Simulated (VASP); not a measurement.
Method: r2SCAN+rVV10, VASP's PBE PAW potentials (set 64) (plane waves; VASP 6.6.1).

The input files of a VASP run:

File KPOINTS:
```
Automatic mesh
0
Gamma
6 6 6
0 0 0
```

File POSCAR:
```
Mg2Si
1
    0.0000000000     3.0960866829     3.0960866829
    3.0960866829     0.0000000000     3.0960866829
    3.0960866829     3.0960866829     0.0000000000
Mg Si
2 1
Direct
  0.2500000000   0.2500000000   0.2500000000
  0.7500000000   0.7500000000   0.7500000000
  0.0000000000   0.0000000000   0.0000000000
```

**INCAR**
```
# general
SYSTEM   = Mg2Si
PREC     = Accurate
ENCUT    = 520   # plane-wave cut-off (eV)
LREAL    = .FALSE.   # projection in real space or not
LASPH    = .TRUE.   # aspherical one-centre terms

# electronic loop
EDIFF    = 1E-7   # SCF stop (eV)
NELM     = 100
ALGO     = Normal
LMIXTAU  = .TRUE.

# smearing
ISMEAR   = 0
SIGMA    = 0.05   # width (eV)

# functional
METAGGA  = R2SCAN
LUSE_VDW = .TRUE.
BPARAM   = 11.95
CPARAM   = 0.0093

# ions
ISIF     = 2   # forces and stress, cell fixed

# output
LWAVE    = .FALSE.
LCHARG   = .FALSE.
```

POTCAR, in this order: Mg Si (PBE.64 set). Program: vasp_std.

The run wrote:

### OSZICAR
```
       N       E                     dE             d eps       ncg     rms          rms(c)
DAV:   1    -0.318170991482E+01   -0.31817E+01   -0.28619E+03   256   0.746E+02
DAV:   2    -0.180197006408E+02   -0.14838E+02   -0.12716E+02   376   0.661E+01
DAV:   3    -0.183240056278E+02   -0.30430E+00   -0.30430E+00   328   0.108E+01
DAV:   4    -0.183257076970E+02   -0.17021E-02   -0.17021E-02   392   0.939E-01
DAV:   5    -0.183257098348E+02   -0.21378E-05   -0.21378E-05   328   0.294E-02    0.440E+00
DAV:   6    -0.173740172026E+02    0.95169E+00   -0.10205E+00   320   0.572E+00    0.311E+00
DAV:   7    -0.172722350817E+02    0.10178E+00   -0.69962E-01   304   0.383E+00    0.129E+00
DAV:   8    -0.172706002031E+02    0.16349E-02   -0.26454E-01   272   0.304E+00    0.728E-01
DAV:   9    -0.173011294790E+02   -0.30529E-01   -0.52223E-02   256   0.151E+00    0.133E-01
DAV:  10    -0.173012290915E+02   -0.99612E-04   -0.27794E-03   312   0.515E-01    0.568E-02
DAV:  11    -0.173008305209E+02    0.39857E-03   -0.13733E-04   336   0.138E-01    0.483E-02
DAV:  12    -0.173016278436E+02   -0.79732E-03   -0.58250E-04   288   0.236E-01    0.128E-02
DAV:  13    -0.173016265728E+02    0.12709E-05   -0.13270E-04   272   0.858E-02    0.770E-03
DAV:  14    -0.173016255455E+02    0.10273E-05   -0.58659E-06   360   0.294E-02    0.438E-03
DAV:  15    -0.173016247807E+02    0.76479E-06   -0.19674E-06   264   0.178E-02    0.331E-03
DAV:  16    -0.173016278648E+02   -0.30840E-05   -0.55142E-07   328   0.787E-03    0.144E-03
DAV:  17    -0.173016275174E+02    0.34731E-06   -0.10891E-06   272   0.115E-02    0.311E-04
DAV:  18    -0.173016275748E+02   -0.57311E-07   -0.56309E-08   200   0.242E-03
   1 F= -.17301628E+02 E0= -.17301628E+02  d E =-.170024E-07
```

OUTCAR:
```
------------------------ aborting loop because EDIFF is reached ----------------------------------------
  FORCE on cell =-STRESS in cart. coord.  units (eV):
  Direction    XX          YY          ZZ          XY          YZ          ZX
  --------------------------------------------------------------------------------------
  Total        1.5118853      1.5118853      1.5118853     -0.0000000     -0.0000000      0.0000000
  in kB       40.8093897     40.8093897     40.8093897     -0.0000000     -0.0000000      0.0000000
  external PRESSURE =      40.8093897 kB  Pullay stress =       0.0000000 kB
  volume of cell :       59.36
      direct lattice vectors                 reciprocal lattice vectors
     0.000000000  3.096086683  3.096086683    -0.161494186  0.161494186  0.161494186
     3.096086683  0.000000000  3.096086683     0.161494186 -0.161494186  0.161494186
     3.096086683  3.096086683  0.000000000     0.161494186  0.161494186 -0.161494186
 POSITION                                       TOTAL-FORCE (eV/Angst)
 -----------------------------------------------------------------------------------
      1.54804      1.54804      1.54804        -0.000000     -0.000000      0.000000
      4.64413      4.64413      4.64413         0.000000     -0.000000     -0.000000
      0.00000      0.00000      0.00000        -0.000000      0.000000      0.000000
 -----------------------------------------------------------------------------------
    total drift:                               -0.000000     -0.000000     -0.000000
  FREE ENERGIE OF THE ION-ELECTRON SYSTEM (eV)
  ---------------------------------------------------
  free  energy   TOTEN  =       -17.3016275748 eV

  energy  without entropy=      -17.3016275578  energy(sigma->0) =      -17.30162757
```
(Selected blocks of OUTCAR.)

File OUTCAR:
```
 val. band max:        4.0022435829   @ k =   0.0000   0.0000   0.0000

 cond. band min:       4.3299357801   @ k =   0.5000   0.5000   0.0000


 Fermi energy:         4.1660948818

 k-point     1 :       0.0000    0.0000    0.0000
  band No.  band energies     occupation
      1      -5.8665      2.00000
      2       4.0022      2.00000
      3       4.0022      2.00000
      4       4.0022      2.00000
      5       6.9285      0.00000
      6       6.9414      0.00000
      7       6.9414      0.00000
      8       6.9414      0.00000

 k-point     2 :       0.1667    0.0000    0.0000
  band No.  band energies     occupation
      1      -5.5875      2.00000
      2       2.2439      2.00000
      3       3.7351      2.00000
      4       3.7351      2.00000
      5       6.6266      0.00000
      6       7.3806      0.00000
      7       7.3806      0.00000
      8       8.7032      0.00000

 k-point     3 :       0.3333    0.0000    0.0000
  band No.  band energies     occupation
      1      -4.8381      2.00000
      2      -0.0145      2.00000
      3       3.3728      2.00000
      4       3.3728      2.00000
      5       6.1884      0.00000
      6       7.1521      0.00000
      7       7.1521      0.00000
      8      10.0003      0.00000

 k-point     4 :       0.5000    0.0000    0.0000
  band No.  band energies     occupation
      1      -4.2328      2.00000
      2      -1.1561      2.00000
      3       3.2380      2.00000
      4       3.2380      2.00000
      5       6.0225      0.00000
      6       6.8503      0.00000
      7       6.8503      0.00000
      8       9.7834      0.00000

 k-point     5 :       0.1667    0.1667    0.0000
  band No.  band energies     occupation
      1      -5.4938      2.00000
      2       2.5751      2.00000
      3       3.1632      2.00000
      4       3.1632      2.00000
      5       6.2226      0.00000
      6       7.2548      0.00000
      7       8.3058      0.00000
...
```

The compound is Mg2Si in the antifluorite structure. This cell is one point of a volume scan, at 0.94 of the reference volume.
